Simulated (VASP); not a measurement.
These are PBE GGA with D3 dispersion (Becke-Johnson damping), VASP's PBE PAW potentials (set 64) (plane waves; VASP) values and carry that method's errors.

A VASP calculation is set up with these files.

INCAR:
```
ALGO = Normal
DIPOL = 0.5 0.5 0.5
EDIFF = 1E-6
ENCUT = 350
GGA = PE
IDIPOL = 3
ISMEAR = 1
IVDW = 12
LASPH = T
LCHARG = F
LDIPOL = T
LMAXMIX = 4
LORBIT = 11
LREAL = Auto
LVHAR = T
LWAVE = F
NELM = 100
NELMIN = 4
PREC = Normal
SIGMA = 0.1
SYMPREC = 1E-4
SYSTEM = MoTe2 on Cu
```

File KPOINTS:
```
Automatic mesh
0
G
 4 4 1
0 0 0
```

### POSCAR
```
MoTe2 on Cu
1
    7.0400000000     0.0000000000     0.0000000000
   -3.5200000000     6.0968190000     0.0000000000
    0.0000000000     0.0000000000    27.7543830000
Cu Te Mo
28 8 4
Direct
  1.0000000000   0.0000000000   0.2821748941
  0.1922201854   0.2390234657   0.3521659340
  0.2408700779   0.0463695684   0.4224388106
  1.0000000000   0.0000000000   0.4908882383
  0.1436064528   0.4305253308   0.2824158747
  0.3333330000   0.6666670000   0.3543267000
  0.3840458834   0.4697844450   0.4239339257
  0.1481351758   0.4316386793   0.4929438208
  0.2869188780   0.8563935472   0.2824158747
  0.4793906912   0.0992123240   0.3526055306
  0.5302155550   0.9142614384   0.4239339257
  0.2835035035   0.8518648242   0.4929438208
  0.4295012972   0.2862643645   0.2815765405
  0.6198216328   0.5206093088   0.3526055306
  0.6666670000   0.3333330000   0.4261226518
  0.4208388839   0.2706697261   0.4962616390
  0.5694746692   0.7130811220   0.2824158747
  0.7609765343   0.9531967197   0.3521659340
  0.8054994904   0.7591299221   0.4224388106
  0.5683613207   0.7164964965   0.4929438208
  0.7137356355   0.1432369327   0.2815765405
  0.9007876760   0.3801783672   0.3526055306
  0.9536304316   0.1945005096   0.4224388106
  0.7293302739   0.1501691578   0.4962616390
  0.8567630673   0.5704987028   0.2815765405
  0.0468032803   0.8077798146   0.3521659340
  0.0857385616   0.6159541166   0.4239339257
  0.8498308422   0.5791611161   0.4962616390
  0.3333330000   0.6666670000   0.7187147822
  0.3333330000   0.6666670000   0.5864612533
  0.3333431613   0.1684396796   0.7178955613
  0.3350006278   0.1685010121   0.5870136908
  0.8350955182   0.6666568387   0.7178955613
  0.8334993844   0.6649993722   0.5870136908
  0.8315603204   0.1649044818   0.7178955613
  0.8314989879   0.1665006156   0.5870136908
  0.5006506683   0.5018364422   0.6533459971
  0.4981635578   0.9988142261   0.6533459971
  0.0011857739   0.4993493317   0.6533459971
  1.0000000000   0.0000000000   0.6525665043
```

POTCAR, in this order: Cu Te Mo (PBE.64 set). Program: vasp_std. Read from the step before: WAVECAR.

The resulting files:

### OSZICAR
```
       N       E                     dE             d eps       ncg     rms          rms(c)
DAV:   1    -0.170175456681E+03   -0.17018E+03   -0.37613E-03  3512   0.859E-01    0.206E-01
DAV:   2    -0.170217789782E+03   -0.42333E-01   -0.13233E-01  3196   0.595E+00    0.947E-01
DAV:   3    -0.170173304554E+03    0.44485E-01   -0.74551E-02  2588   0.548E+00    0.881E-02
DAV:   4    -0.170173259437E+03    0.45117E-04   -0.85686E-04  2736   0.549E-01    0.278E-02
DAV:   5    -0.170173248288E+03    0.11149E-04   -0.28500E-04  2816   0.167E-01    0.137E-02
DAV:   6    -0.170173257710E+03   -0.94223E-05   -0.93902E-05  2480   0.502E-02    0.934E-03
DAV:   7    -0.170173258208E+03   -0.49806E-06   -0.24573E-06  1296   0.109E-02
   1 F= -.18920607E+03 E0= -.18920005E+03  d E =-.180831E-01
```

**OUTCAR**
```
------------------------ aborting loop because EDIFF is reached ----------------------------------------
 Edisp (eV)  -19.03281
  FORCE on cell =-STRESS in cart. coord.  units (eV):
  Direction    XX          YY          ZZ          XY          YZ          ZX
  --------------------------------------------------------------------------------------
  Total     -30.49228   -30.49228    -2.64936    -0.00005     0.00000    -0.00000
  in kB     -41.01030   -41.01030    -3.56324    -0.00007     0.00000    -0.00000
  external pressure =      -28.53 kB  Pullay stress =        0.00 kB
  volume of cell :     1191.26
      direct lattice vectors                 reciprocal lattice vectors
     7.040000000  0.000000000  0.000000000     0.142045455  0.082009979  0.000000000
    -3.520000000  6.096819000  0.000000000     0.000000000  0.164019959  0.000000000
     0.000000000  0.000000000 27.754383000     0.000000000  0.000000000  0.036030345
 POSITION                                       TOTAL-FORCE (eV/Angst)
 -----------------------------------------------------------------------------------
      0.00000      0.00000      7.83159         0.000000      0.000000     -0.109652
      0.51187      1.45728      9.77415        -0.011861     -0.014571      0.018801
      1.53250      0.28271     11.72453        -0.057511     -0.048312      0.018939
      0.00000      0.00000     13.62430         0.000000      0.000000      0.350088
     -0.50446      2.62484      7.83828        -0.009209      0.012280     -0.040590
     -0.00000      4.06455      9.83412         0.000000      0.000000     -0.041014
      1.05004      2.86419     11.76602        -0.048380      0.041304      0.010890
     -0.47650      2.63162     13.68135         0.006186      0.007497      0.337596
     -0.99460      5.22128      7.83828         0.015239      0.001835     -0.040590
      3.02568      0.60488      9.78635        -0.020641     -0.050595     -0.018469
      0.51452      5.57409     11.76602        -0.011580     -0.062550      0.010890
     -1.00270      5.19367     13.68135         0.003399     -0.009105      0.337596
      2.01604      1.74530      7.81498        -0.015882     -0.015398     -0.072765
      2.53100      3.17406      9.78635        -0.033496      0.043173     -0.018469
      3.52000      2.03227     11.82677         0.000000      0.000000     -0.132123
      2.00995      1.65022     13.77344         0.000170      0.121000      0.024967
      1.49906      4.34753      7.83828        -0.006031     -0.014115     -0.040590
      2.00202      5.81147      9.77415         0.018549     -0.002986      0.018801
      2.99858      4.62828     11.72453        -0.013084      0.073962      0.018939
      1.47920      4.36835     13.68135        -0.009585      0.001609      0.337596
      4.52050      0.87329      7.81498         0.021276     -0.006055     -0.072765
      5.00332      2.31788      9.78635         0.054137      0.007422     -0.018469
      6.02892      1.18583     11.72453         0.070595     -0.025650      0.018939
      4.60589      0.91555     13.77344        -0.104874     -0.060352      0.024967
      4.02346      3.47823      7.81498        -0.005394      0.021453     -0.072765
     -2.51389      4.92489      9.77415        -0.006688      0.017557      0.018801
     -1.56456      3.75536     11.76602         0.059960      0.021247      0.010890
      3.94416      3.53104     13.77344         0.104704     -0.060647      0.024967
     -0.00000      4.06455     19.94749         0.000000      0.000000     -0.088192
     -0.00000      4.06455     16.27687         0.000000      0.000000     -0.049844
      1.75383      1.02695     19.92475        -0.026194     -0.071418     -0.034457
      1.76528      1.02732     16.29220         0.020048      0.001369      0.249962
      3.53244      4.06449     19.92475        -0.048753      0.058394     -0.034457
      3.52704      4.05438     16.29220        -0.008838     -0.018047      0.249962
      5.27372      1.00539     19.92475         0.074947      0.013024     -0.034457
      5.26767      1.01512     16.29220        -0.011210      0.016678      0.249962
      1.75812      3.05961     18.13322        -0.010667     -0.013566     -0.370669
     -0.00875      6.08959     18.13322         0.017082     -0.002455     -0.370669
     -1.74936      3.04444     18.13322        -0.006415      0.016021     -0.370669
      0.00000      0.00000     18.11158         0.000000      0.000000     -0.301878
 -----------------------------------------------------------------------------------
    total drift:                                0.008179     -0.004263      0.124546
  FREE ENERGIE OF THE ION-ELECTRON SYSTEM (eV)
  ---------------------------------------------------
  free  energy   TOTEN  =      -189.2060730726 eV

  energy  without entropy=     -189.1879899527  energy(sigma->0) =     -189.20004537

 total charge

# of ion       s       p       d       tot
------------------------------------------
    1        0.438   0.266   9.190   9.894
    2        0.439   0.368   9.176   9.983
    3        0.442   0.375   9.176   9.992
    4        0.446   0.291   9.202   9.940
    5        0.440   0.266   9.189   9.895
    6        0.432   0.359   9.173   9.964
    7        0.435   0.374   9.170   9.978
    8        0.437   0.298   9.194   9.928
    9        0.440   0.266   9.189   9.895
   10        0.440   0.368   9.177   9.985
   11        0.435   0.374   9.170   9.978
   12        0.437   0.298   9.194   9.928
   13        0.443   0.264   9.191   9.898
   14        0.440   0.368   9.177   9.985
   15        0.435   0.378   9.168   9.981
   16        0.428   0.336   9.177   9.940
   17        0.440   0.266   9.189   9.895
   18        0.439   0.368   9.176   9.983
   19        0.442   0.375   9.176   9.992
   20        0.437   0.298   9.194   9.928
   21        0.443   0.264   9.191   9.898
   22        0.440   0.368   9.177   9.985
   23        0.442   0.375   9.176   9.992
   24        0.428   0.336   9.177   9.940
   25        0.443   0.264   9.191   9.898
   26        0.439   0.368   9.176   9.983
   27        0.435   0.374   9.170   9.978
   28        0.428   0.336   9.177   9.940
   29        1.383   1.979   0.061   3.423
   30        1.381   1.940   0.078   3.398
   31        1.384   1.978   0.062   3.423
   32        1.378   1.954   0.083   3.414
   33        1.384   1.978   0.062   3.423
   34        1.378   1.954   0.083   3.414
   35        1.384   1.978   0.062   3.423
   36        1.378   1.954   0.083   3.414
   37        0.350   0.425   4.389   5.164
   38        0.350   0.425   4.389   5.164
   39        0.350   0.425   4.389   5.164
   40        0.348   0.423   4.386   5.157
--------------------------------------------------
tot         24.705  26.648 275.208 326.561
```
(Selected blocks of OUTCAR.)

This is a single-point run: the electronic loop converged, but the atoms were held fixed and are not relaxed at these settings (forces reach 0.37 eV/Å).

The cell is a stack of two materials on one in-plane lattice, with the copper stretched in the plane to fit the MoTe2, so the stress is not that of unstrained copper.
